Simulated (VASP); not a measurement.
A 63-atom supercell of GaP (zinc blende) holds Ga vacancy in charge state +0. It is relaxed twice in PBE, with the total moment held at 1 and at 3 μB. All values below come from single-point runs at these two geometries, with the same moments held: HSE06 screened hybrid, VASP's PBE PAW potentials (set 64) (plane waves; VASP). Run with PREC = Normal, LREAL = Auto, ISYM = 0, EDIFF = 1E-5, 400 eV cut-off, 1×1×1 Γ-centred mesh, Gaussian smearing of 0.050 eV, potentials Ga P.

The supercell is sampled at Γ alone, which is coarse: total energies, pressure and levels can be off, energies of defects by several tenths of an eV.

Question: Which spin state lies lower, and by how much?

Answer: The state with 3 μB lies lower, by 0.17 eV.

The cell is a supercell with a defect, built from GaP (zinc blende). The cell's shape comes from a PBE relaxation.
